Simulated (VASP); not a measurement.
Computed with AM05 GGA, VASP's PBE PAW potentials (set 64) (plane waves; VASP 6.6.1).

A VASP calculation is set up with these files.

INCAR:
```
ALGO = Normal
EDIFF = 1E-7
EDIFFG = -0.01
ENCUT = 520
GGA = AM
IBRION = 2
ISIF = 4
ISMEAR = 0
LASPH = .TRUE.
LCHARG = .FALSE.
LMAXMIX = 4
LREAL = .FALSE.
LWAVE = .FALSE.
NELM = 100
NSW = 30
PREC = Accurate
SIGMA = 0.05
SYSTEM = ZrS2
```

KPOINTS:
```
Automatic mesh
0
Gamma
7 7 3
0 0 0
```

**POSCAR**
```
ZrS2
1.0
  1.8201703297  -3.1526275113   0.0000000000
  1.8201703297   3.1526275113   0.0000000000
  0.0000000000   0.0000000000   7.2193985860
Zr S
1 2
Cart
  0.0000000000   0.0000000000   0.0000000000
  1.8201703297   1.0508779389   1.4437589020
  1.8201703297  -1.0508779389   5.7756396840
```

POTCAR, in this order: Zr_sv S (PBE.64 set). Program: vasp_std.

The resulting files:

OSZICAR:
```
       N       E                     dE             d eps       ncg     rms          rms(c)
DAV:   1     0.181115326190E+03    0.18112E+03   -0.11719E+04   640   0.135E+03
DAV:   2    -0.127245363994E+02   -0.19384E+03   -0.19166E+03   848   0.305E+02
DAV:   3    -0.235947988644E+02   -0.10870E+02   -0.10850E+02  1208   0.706E+01
DAV:   4    -0.238040572055E+02   -0.20926E+00   -0.20923E+00   880   0.915E+00
DAV:   5    -0.238113989954E+02   -0.73418E-02   -0.73417E-02  1072   0.128E+00    0.176E+01
DAV:   6    -0.219181856318E+02    0.18932E+01   -0.75811E+00   792   0.158E+01    0.848E+00
DAV:   7    -0.218366078664E+02    0.81578E-01   -0.68359E-01   944   0.493E+00    0.331E+00
DAV:   8    -0.218369234067E+02   -0.31554E-03   -0.76374E-02   920   0.190E+00    0.722E-01
DAV:   9    -0.218374569095E+02   -0.53350E-03   -0.77284E-03   944   0.678E-01    0.393E-01
DAV:  10    -0.218379341562E+02   -0.47725E-03   -0.23523E-03   832   0.354E-01    0.157E-01
DAV:  11    -0.218379978709E+02   -0.63715E-04   -0.21643E-04   936   0.109E-01    0.506E-02
DAV:  12    -0.218381630597E+02   -0.16519E-03   -0.29432E-04   752   0.104E-01    0.361E-02
DAV:  13    -0.218381616639E+02    0.13958E-05   -0.42922E-06   960   0.130E-02    0.238E-02
DAV:  14    -0.218381681599E+02   -0.64960E-05   -0.12897E-05   896   0.196E-02    0.786E-03
DAV:  15    -0.218381683094E+02   -0.14953E-06   -0.41138E-06   768   0.115E-02    0.138E-03
DAV:  16    -0.218381683773E+02   -0.67857E-07   -0.21211E-07   832   0.277E-03
   1 F= -.21838168E+02 E0= -.21838168E+02  d E =-.218382E+02
```

### OUTCAR
```
------------------------ aborting loop because EDIFF is reached ----------------------------------------
  FORCE on cell =-STRESS in cart. coord.  units (eV):
  Direction    XX          YY          ZZ          XY          YZ          ZX
  --------------------------------------------------------------------------------------
  Total        0.0184651      0.0184651      0.0518105      0.0000000      0.0000000      0.0000000
  in kB        0.3570634      0.3570635      1.0018724      0.0000000      0.0000000      0.0000000
  external PRESSURE =       0.5719998 kB  Pullay stress =       0.0000000 kB
  volume of cell :       82.85
      direct lattice vectors                 reciprocal lattice vectors
     1.820170330 -3.152627511  0.000000000     0.274699566 -0.158597867  0.000000000
     1.820170330  3.152627511  0.000000000     0.274699566  0.158597867  0.000000000
     0.000000000  0.000000000  7.219398586     0.000000000  0.000000000  0.138515693
 POSITION                                       TOTAL-FORCE (eV/Angst)
 -----------------------------------------------------------------------------------
      0.00000      0.00000      0.00000         0.000000      0.000000      0.000000
      1.82017      1.05088      1.44376        -0.000000      0.000000      0.003195
      1.82017     -1.05088      5.77564        -0.000000     -0.000000     -0.003195
 -----------------------------------------------------------------------------------
    total drift:                               -0.000000      0.000000      0.000000
  FREE ENERGIE OF THE ION-ELECTRON SYSTEM (eV)
  ---------------------------------------------------
  free  energy   TOTEN  =       -21.8381683773 eV

  energy  without entropy=      -21.8381683773  energy(sigma->0) =      -21.83816838

 reached required accuracy - stopping structural energy minimisation
```
(Selected blocks of OUTCAR.)

Without a dispersion term in the relaxation, distances and binding between the weakly bound layers, chains or molecules are unreliable, and so is what depends on them.

The compound is ZrS2 in the 1T layered structure. It was relaxed first, which changed the volume by +23 %.
